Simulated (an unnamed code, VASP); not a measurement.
Given: the input of a run of the unnamed code on NaSb2Au.

input.yaml

```yaml
crystal:
  lattice:
    - [4.3573, 0.0, 0.0]
    - [-2.17865, 3.77354, 0.0]
    - [0.0, 0.0, 6.81847]
  atoms:
    - { symbol: Na, position: [0.0, 0.0, 0.5] }
    - { symbol: Sb, position: [0.66667, 0.33333, 0.81632] }
    - { symbol: Sb, position: [0.33333, 0.66667, 0.18368] }
    - { symbol: Au, position: [0.0, 0.0, 0.0] }
hamiltonian:
  xc: { exchange: pbe, correlation: pbe, exx: { coeff: 0.2, omega: 0.2 } }
  pseudopotentials: { kind: paw }
kpoints:
  mp_grid: { grid: [4, 4, 2] }
scf:
  occupations: { method: fermi_dirac, width: 0.05 }
output:
  forces: true
  stress: true
  eigenvalues: true
```

Potentials or basis: unnamed-code PAW.

Run with:

```sh
$ dft run input.yaml --threads 2 --pin off --max-ram 5632MiB --backend cpu --events-out ev --progress --plain --runs-dir out
```

Q: Translate it to VASP 6.6.1. Potentials there: VASP PAW PBE potentials, release 64 (Na_pv, Sb, Au).

A: As run (the cutoff follows the program's own potentials):

The input POSCAR:

```
NaSb2Au
1.0
    4.3573000000      0.0000000000      0.0000000000
   -2.1786500000      3.7735400000      0.0000000000
    0.0000000000      0.0000000000      6.8184700000
Na Sb Au
1 2 1
Direct
    0.0000000000      0.0000000000      0.5000000000
    0.6666700000      0.3333300000      0.8163200000
    0.3333300000      0.6666700000      0.1836800000
    0.0000000000      0.0000000000      0.0000000000
```

Contents of INCAR.step1:

```
PREC     = Accurate       # precision mode
ENCUT    = 520            # plane-wave cutoff, eV
EDIFF    = 1E-5           # SCF threshold, eV
ISMEAR   = -1             # smearing method
SIGMA    = 0.05           # smearing width, eV
LREAL    = False          # projectors in reciprocal space
LASPH    = True           # aspherical terms in the spheres
NELM     = 80             # most SCF steps
ALGO     = Normal         # electronic algorithm
ISIF     = 2              # what is computed and relaxed
LWAVE    = True           # write WAVECAR
LCHARG   = False          # write CHGCAR
NBANDS   = 22             # bands
GGA      = PE             # functional
```

INCAR.step2

```
PREC     = Accurate       # precision mode
ENCUT    = 520            # plane-wave cutoff, eV
EDIFF    = 1E-6           # SCF threshold, eV
ISMEAR   = -1             # smearing method
SIGMA    = 0.05           # smearing width, eV
LREAL    = False          # projectors in reciprocal space
LASPH    = True           # aspherical terms in the spheres
NELM     = 80             # most SCF steps
ALGO     = Normal         # electronic algorithm
ISIF     = 2              # what is computed and relaxed
LWAVE    = False          # write WAVECAR
LCHARG   = False          # write CHGCAR
GGA      = PE             # functional
LHFCALC  = True           # exact exchange
HFSCREEN = 0.2            # screening, 1/A
AEXX     = 0.2            # exact-exchange fraction
PRECFOCK = Fast         
NBANDS   = 22             # bands
ISTART   = 1
```

KPOINTS

```
regular mesh
0
Gamma
  4 4 2
```

Potentials or basis: VASP PAW PBE potentials, release 64 (Na_pv, Sb, Au).

Command:

```sh
$ cat potpaw_PBE.64/Na_pv/POTCAR potpaw_PBE.64/Sb/POTCAR potpaw_PBE.64/Au/POTCAR > POTCAR
$ cp INCAR.step1 INCAR
$ mpirun -np 1 vasp_std > vasp.out
$ cp INCAR.step2 INCAR
$ mpirun -np 1 vasp_std > vasp.out
```

Both were run:

|  | VASP | unnamed code | unnamed code less VASP |
| --- | --- | --- | --- |
| gap on the k mesh at the Fermi level (eV) | none | none | - |
| pressure (GPa) | -1.5 | -1.2 | +0.39 |
| largest component of the traceless stress (GPa) | 1.30 | 1.24 | -0.057 |
| rms of the force components (eV/Å) | 0.082 | 0.053 | -0.0289 |

Atom by atom the forces differ by 0.029 eV/Å (rms over components). A gap of «none» marks a metal or a gap that the smearing closes. The two sets of potentials don't hold the same shells in valence.

Caveats: the k mesh is coarse (spacing up to 0.46 Å⁻¹), so the values aren't converged, least of all with exact exchange; the PAW data sets were made with another functional, which shifts forces and pressure a little (VASP); the PAW data sets come from PBE, with cores solved anew for the run's functional, which leaves a small shift of forces and pressure (unnamed code); the thresholds are loose for stress (unnamed code). The runs have no spin-orbit coupling, so splittings on Au, Sb are missing.

How long it took:

- unnamed code: 11 s of wall time on 1 NVIDIA H100 GPU, with 2 threads of an AMD EPYC 7R13 (Zen 3).

Each run was timed once on a host shared with other jobs, which can slow it. A time includes anything else that the run computed. The unnamed code was a development build.
